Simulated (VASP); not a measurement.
# LiBeH3 (Pm-3m) in VASP: further runs

The runs below take LiBeH3 through single point, with PBEsol.

All numbers are computed with VASP 6.6.1; they aren't measurements. Logs are shortened: lines on timing, memory, paths and dates and some standing lists are left out, and cuts for length are marked.

### Step 1. The structure

It takes space group Pm-3m (No. 221, cubic). Conventional cell: a = 3.159 Å, b = 3.159 Å, c = 3.159 Å, α = 90.00°, β = 90.00°, γ = 90.00°. Li (site symmetry m-3m) is surrounded by 12 H at 2.23 Å. Be (site symmetry m-3m) has 6 H at 1.58 Å as nearest neighbours. Around H (site symmetry 4/mmm) lie 2 Be at 1.58 Å.

The cell was built by a generator and needn't be a form met in nature.

### Step 2. Single point, PBEsol

File INCAR:

```
SYSTEM = LiBeH3
PREC = Accurate
ENCUT = 520
EDIFF = 1E-6
ISMEAR = 0
SIGMA = 0.1
LREAL = .FALSE.
LASPH = .TRUE.
NELM = 80
ALGO = Normal
ISIF = 2
LWAVE = .FALSE.
LCHARG = .TRUE.
GGA = PS
LELF = .TRUE.
LVHAR = .TRUE.
NBANDS = 12
```

File KPOINTS:

```
regular mesh
0
G
  6 6 6
  0 0 0
```

File POSCAR:

```
LiBeH3
1.0
    3.1588750000      0.0000000000      0.0000000000
    0.0000000000      3.1588750000      0.0000000000
    0.0000000000      0.0000000000      3.1588750000
Li Be H
1 1 3
Direct
    0.0000000000      0.0000000000      0.0000000000
    0.5000000000      0.5000000000      0.5000000000
    0.5000000000      0.5000000000      0.0000000000
    0.5000000000      0.0000000000      0.5000000000
    0.0000000000      0.5000000000      0.5000000000
```

Potentials or basis: VASP PAW PBE potentials, release 64 (Li_sv, Be, H).

Run with:

```bash
$ cat potpaw_PBE.64/Li_sv/POTCAR potpaw_PBE.64/Be/POTCAR potpaw_PBE.64/H/POTCAR > POTCAR
$ mpirun -np 1 vasp_std > vasp.out
```

OUTCAR:

```text
SYSTEM = LiBeH3
   PREC = Accurate
   ENCUT = 520
   EDIFF = 1E-6
   ISMEAR = 0
   LREAL = .FALSE.
   LASPH = .TRUE.
   NELM = 80
   ISIF = 2
   GGA = PS

 ion  position               nearest neighbor table
   1  0.000  0.000  0.000-
   2  0.500  0.500  0.500-   3 1.58   4 1.58   5 1.58   3 1.58   4 1.58   5 1.58
   3  0.500  0.500  0.000-   2 1.58   2 1.58
   4  0.500  0.000  0.500-   2 1.58   2 1.58
   5  0.000  0.500  0.500-   2 1.58   2 1.58

  LATTYP: Found a simple cubic cell.
 ALAT       =     3.1588750000

  Lattice vectors:

 A1 = (   3.1588750000,   0.0000000000,   0.0000000000)
 A2 = (   0.0000000000,   3.1588750000,   0.0000000000)
 A3 = (   0.0000000000,   0.0000000000,   3.1588750000)

Analysis of symmetry for initial positions (statically):
=====================================================================
 Subroutine PRICEL returns:
 Original cell was already a primitive cell.

 Routine SETGRP: Setting up the symmetry group for a
 simple cubic supercell.

 Subroutine GETGRP returns: Found 48 space group operations
 (whereof 48 operations were pure point group operations)
 out of a pool of 48 trial point group operations.

The static configuration has the point symmetry O_h .

Analysis of symmetry for dynamics (positions and initial velocities):
=====================================================================
 Subroutine PRICEL returns:
 Original cell was already a primitive cell.

 Routine SETGRP: Setting up the symmetry group for a
 simple cubic supercell.

 Subroutine GETGRP returns: Found 48 space group operations
 (whereof 48 operations were pure point group operations)
 out of a pool of 48 trial point group operations.

The dynamic configuration has the point symmetry O_h .

 Subroutine INISYM returns: Found 48 space group operations
 (whereof 48 operations are pure point group operations),
 and found     1 'primitive' translations

----------------------------------------------------------------------------------------

                                     Primitive cell

  volume of cell :      31.5208

  direct lattice vectors                    reciprocal lattice vectors
     3.158875000  0.000000000  0.000000000     0.316568399  0.000000000  0.000000000
     0.000000000  3.158875000  0.000000000     0.000000000  0.316568399  0.000000000
     0.000000000  0.000000000  3.158875000     0.000000000  0.000000000  0.316568399

  length of vectors
     3.158875000  3.158875000  3.158875000     0.316568399  0.316568399  0.316568399

  position of ions in fractional coordinates (direct lattice)
     0.000000000  0.000000000  0.000000000
     0.500000000  0.500000000  0.500000000
     0.500000000  0.500000000  0.000000000
     0.500000000  0.000000000  0.500000000
     0.000000000  0.500000000  0.500000000

  ion indices of the primitive-cell ions
   primitive index   ion index
                 1           1
                 2           2
                 3           3
                 4           4
                 5           5

----------------------------------------------------------------------------------------

 KPOINTS: regular mesh

Automatic generation of k-mesh.
 Grid dimensions read from file:
 generate k-points for:    6    6    6

 Generating k-lattice:

  Cartesian coordinates                     Fractional coordinates (reciprocal lattice)
     0.052761400  0.000000000  0.000000000     0.166666667  0.000000000  0.000000000
     0.000000000  0.052761400  0.000000000     0.000000000  0.166666667  0.000000000
     0.000000000  0.000000000  0.052761400     0.000000000  0.000000000  0.166666667

  Length of vectors
     0.052761400  0.052761400  0.052761400

  Shift w.r.t. Gamma in fractional coordinates (k-lattice)
     0.000000000  0.000000000  0.000000000

 Subroutine IBZKPT returns following result:
 ===========================================

 Found     20 irreducible k-points:

 Following reciprocal coordinates:
            Coordinates               Weight
  0.000000  0.000000  0.000000      1.000000
  0.166667  0.000000  0.000000      6.000000
  0.333333  0.000000  0.000000      6.000000
  0.500000  0.000000  0.000000      3.000000
  0.166667  0.166667  0.000000     12.000000
  0.333333  0.166667  0.000000     24.000000
[... 12 lines left out ...]
  0.500000  0.500000  0.333333      6.000000
  0.500000  0.500000  0.500000      1.000000
   k-points           NKPTS =     20   k-points in BZ     NKDIM =     20   number of bands    NBANDS=     12
   number of dos      NEDOS =    301   number of ions     NIONS =      5
   total plane-waves  NPLWV =  13824
   dimension x,y,z NGX =    24 NGY =   24 NGZ =   24
   dimension x,y,z NGXF=    48 NGYF=   48 NGZF=   48
   ions per type =               1   1   3
   NGX,Y,Z   is equivalent  to a cutoff of  12.63, 12.63, 12.63 a.u.
   NGXF,Y,Z  is equivalent  to a cutoff of  25.26, 25.26, 25.26 a.u.
 SYSTEM =  LiBeH3
   PREC   = accura    normal or accurate (medium, high low for compatibility)
   ISTART =      0    job   : 0-new  1-cont  2-samecut
   ICHARG =      2    charge: 1-file 2-atom 10-const
   ISPIN  =      1    spin polarized calculation?
   LNONCOLLINEAR =      F non collinear calculations
   LSORBIT =      F    spin-orbit coupling
   LASPH  =      T    aspherical Exc in radial PAW
   ENCUT  =  520.0 eV  38.22 Ry    6.18 a.u.   5.87  5.87  5.87*2*pi/ulx,y,z
   NELM   =     80;   NELMIN=  2; NELMDL= -5     # of ELM steps
   EDIFF  = 0.1E-05   stopping-criterion for ELM
   LREAL  =      F    real-space projection
   EDIFFG = 0.1E-04   stopping-criterion for IOM
   NSW    =      0    number of steps for IOM
   IBRION =     -1    ionic relax: 0-MD 1-quasi-New 2-CG
   NFREE  =      0    steps in history (QN), initial steepest desc. (CG)
   ISIF   =      2    stress and relaxation
   ISYM   =      2    0-nonsym 1-usesym 2-fastsym
   POTIM  = 0.5000    time-step for ionic-motion
   TEBEG  =    0.0;   TEEND  =   0.0 temperature during run
   PSTRESS=    0.0 pullay stress
   NELECT =       8.0000    total number of electrons
   NUPDOWN=      -1.0000    fix difference up-down
   EMIN   =  10.00;   EMAX   =-10.00  energy-range for DOS
   EFERMI =   0.00;   METHOD = LEGACY
   ISMEAR =     0;   SIGMA  =   0.10  broadening in eV -4-tet -1-fermi 0-gaus
   EFERMI_NEDOS =   21; number of points for ismear=-14 and -15
   IALGO  =     38    algorithm
   IMIX   =      4    mixing-type and parameters
     AMIX     =   0.40;   BMIX     =  1.00
     AMIX_MAG =   1.60;   BMIX_MAG =  1.00
  volume/ion in A,a.u.               =       6.30        42.54
  Fermi-wavevector in a.u.,A,eV,Ry     =   1.036507  1.958715 14.617385  1.074347
  Thomas-Fermi vector in A             =   2.170901
   LORBIT       =      0    0 simple, 1 ext, 2 COOP (PROOUT), +10 PAW based schemes
   GGA     = PS    functional components
   LHFCALC =     F    Hartree Fock is set to
   AEXX    =    0.0000 exact exchange contribution
   IVDW    =     0    specifies the selected vdW correction
   LEPSILON=     F    determine dielectric tensor
   LRPA    =     F    only Hartree local field effects (RPA)
 non-spin polarized calculation
 Gauss-broadening in eV      SIGMA  =   0.10
  energy-cutoff  :      520.00
  volume of cell :       31.52
 maximum number of plane-waves:       868
 NGX is ok and might be reduce to    24
   NGX = 11   NGY = 11   NGZ = 11

 number of electron       7.9999987 magnetization

 Free energy of the ion-electron system (eV)
  ---------------------------------------------------
  ext. energy  EPLUGINS =         0.00000000
  ---------------------------------------------------
  free energy    TOTEN  =       -16.50298995 eV

  energy without entropy =      -16.50298995  energy(sigma->0) =      -16.50298995

 E-fermi :   4.0252     XC(G=0):  -9.3565

 val. band max:        3.5712008833   @ k =   0.5000   0.0000   0.0000
 cond. band min:       4.7221577045   @ k =   0.5000   0.5000   0.5000
 fundamental gap:      1.1509568213
 Fermi energy:         4.0251515495

 k-point     1 :       0.0000    0.0000    0.0000
  band No.  band energies     occupation
      1     -43.1148      2.00000
      2      -7.5467      2.00000
      3       2.7849      2.00000
      4       2.7849      2.00000
      5       5.8544      0.00000
      6       5.8544      0.00000
      7       5.8544      0.00000
      8      13.7498      0.00000
      9      16.8927      0.00000
     10      16.8927      0.00000
     11      16.8927      0.00000
     12      20.4797      0.00000

 k-point     2 :       0.1667    0.0000    0.0000
  band No.  band energies     occupation
      1     -43.1135      2.00000
      2      -7.2466      2.00000
      3       0.5276      2.00000
      4       2.9601      2.00000
      5       6.1963      0.00000
      6       6.1963      0.00000
      7       8.4149      0.00000
      8      14.0248      0.00000
      9      15.6076      0.00000
     10      15.6076      0.00000
     11      15.6134      0.00000
     12      17.8155      0.00000

 k-point     3 :       0.3333    0.0000    0.0000
  band No.  band energies     occupation
      1     -43.1109      2.00000
      2      -6.3763      2.00000
      3      -2.1721      2.00000
      4       3.3501      2.00000
      5       7.1176      0.00000
      6       7.1176      0.00000
      7      11.1410      0.00000
      8      13.0968      0.00000
      9      13.0968      0.00000
     10      14.0578      0.00000
     11      15.2111      0.00000
     12      15.7084      0.00000
[... 226 lines left out ...]
 k-point    19 :       0.5000    0.5000    0.3333
  band No.  band energies     occupation
      1     -43.1014      2.00000
      2      -2.0570      2.00000
      3      -2.0570      2.00000
      4      -1.8167      2.00000
      5       5.4510      0.00000
      6       5.4593      0.00000
      7       6.5516      0.00000
      8       6.5516      0.00000
      9      13.5645      0.00000
     10      19.1270      0.00000
     11      21.7795      0.00000
     12      21.7795      0.00000

 k-point    20 :       0.5000    0.5000    0.5000
  band No.  band energies     occupation
      1     -43.1001      2.00000
      2      -1.6523      2.00000
      3      -1.6523      2.00000
      4      -1.6523      2.00000
      5       4.7222      0.00000
      6       5.3975      0.00000
      7       5.3975      0.00000
      8       5.3975      0.00000
      9      13.2936      0.00000
     10      21.9844      0.00000
     11      21.9844      0.00000
     12      21.9844      0.00000

------------------------ aborting loop because EDIFF is reached ----------------------------------------

  FORCE on cell =-STRESS in cart. coord.  units (eV):
  Direction    XX          YY          ZZ          XY          YZ          ZX
  --------------------------------------------------------------------------------------
  -------------------------------------------------------------------------------------
  Total       -0.0383523     -0.0383523     -0.0383523     -0.0000000     -0.0000000      0.0000000
  in kB       -1.9494186     -1.9494186     -1.9494186     -0.0000000     -0.0000000      0.0000000
  external PRESSURE =      -1.9494186 kB  Pullay stress =       0.0000000 kB

 VOLUME and BASIS-vectors are now :
 -----------------------------------------------------------------------------
  energy-cutoff  :      520.00
  volume of cell :       31.52
      direct lattice vectors                 reciprocal lattice vectors
     3.158875000  0.000000000  0.000000000     0.316568399  0.000000000  0.000000000
     0.000000000  3.158875000  0.000000000     0.000000000  0.316568399  0.000000000
     0.000000000  0.000000000  3.158875000     0.000000000  0.000000000  0.316568399

 POSITION                                       TOTAL-FORCE (eV/Angst)
 -----------------------------------------------------------------------------------
      0.00000      0.00000      0.00000         0.000000      0.000000      0.000000
      1.57944      1.57944      1.57944         0.000000      0.000000      0.000000
      1.57944      1.57944      0.00000         0.000000      0.000000      0.000000
      1.57944      0.00000      1.57944         0.000000      0.000000      0.000000
      0.00000      1.57944      1.57944         0.000000      0.000000      0.000000
 -----------------------------------------------------------------------------------
    total drift:                                0.000000     -0.000000     -0.000000

  FREE ENERGIE OF THE ION-ELECTRON SYSTEM (eV)
  ---------------------------------------------------
  free  energy   TOTEN  =       -16.5029899486 eV

  energy  without entropy=      -16.5029899486  energy(sigma->0) =      -16.50298995
```

It took 5.1 s on 1 thread of Intel Xeon Platinum 8488C (Sapphire Rapids), shared host; peak memory 0.13 GiB.

What came out:

| Property | Result |
| --- | --- |
| Free energy | -16.5030 eV |
| Band gap on the k mesh | 1.15 eV, indirect (least direct gap 3.07 eV) |

Caveat: the cutoff is under 1.25 times the usual one of these potentials, so pressure, stress and relaxed cells hold a basis-set (Pulay) error; the PAW data sets were made with another functional, which shifts forces and pressure a little. A k mesh can miss the band edges.

### Step 3. Single point, PBEsol

This run uses another cell than the first one, of 6.29 Å³/atom, 0.997 times its volume.

File INCAR:

```
ALGO     = Normal         # electronic algorithm
EDIFF    = 1E-7           # SCF threshold, eV
ENCUT    = 520            # plane-wave cutoff, eV
GGA      = PS             # functional
ISIF     = 2              # what is computed and relaxed
ISMEAR   = 0              # smearing method
LASPH    = True           # aspherical terms in the spheres
LCHARG   = True           # write CHGCAR
LELF     = True           # ELF
LREAL    = False          # projectors in reciprocal space
LVHAR    = True         
LWAVE    = False          # write WAVECAR
NBANDS   = 12             # bands
NELM     = 80             # most SCF steps
PREC     = Accurate       # precision mode
SIGMA    = 0.01           # smearing width, eV
```

File KPOINTS:

```
k-points
0
Gamma
  8 8 8
```

Edit POSCAR of step 2 so:

```diff
@@ -2,5 +2,5 @@
 1.0
-    3.1588750000      0.0000000000      0.0000000000
-    0.0000000000      3.1588750000      0.0000000000
-    0.0000000000      0.0000000000      3.1588750000
+    3.1561177112      0.0000000000      0.0000000000
+    0.0000000000      3.1561177112      0.0000000000
+    0.0000000000      0.0000000000      3.1561177112
 Li Be H
```

Potentials or basis: VASP PAW PBE potentials, release 64 (Li_sv, Be, H).

Run with:

```bash
$ cat potpaw_PBE.64/Li_sv/POTCAR potpaw_PBE.64/Be/POTCAR potpaw_PBE.64/H/POTCAR > POTCAR
$ mpirun -np 1 vasp_std > vasp.out
```

It took 8 s on 1 thread of Intel Xeon Platinum 8488C (Sapphire Rapids), shared host; peak memory 0.14 GiB.

Results (log left out):

| Property | Result |
| --- | --- |
| Free energy | -16.5090 eV |
| Band gap on the k mesh | 1.16 eV, indirect (least direct gap 3.07 eV) |

Levels at points of the mesh, in eV from the valence-band top:
```tsv
k point	band 2	band 3	band 4	band 5	band 6	band 7
(0.00, 0.00, 0.00)	-11.14	-0.79	-0.79	2.28	2.28	2.28
(0.50, 0.00, 0.00)	-9.04	-7.31	0.00	4.30	4.30	8.14
(0.50, 0.50, 0.00)	-6.53	-6.53	-5.80	2.07	5.67	8.23
(0.50, 0.50, 0.50)	-5.23	-5.23	-5.23	1.16	1.82	1.82
```

Caveat: the cutoff is under 1.25 times the usual one of these potentials, so pressure, stress and relaxed cells hold a basis-set (Pulay) error; the PAW data sets were made with another functional, which shifts forces and pressure a little. A k mesh can miss the band edges.
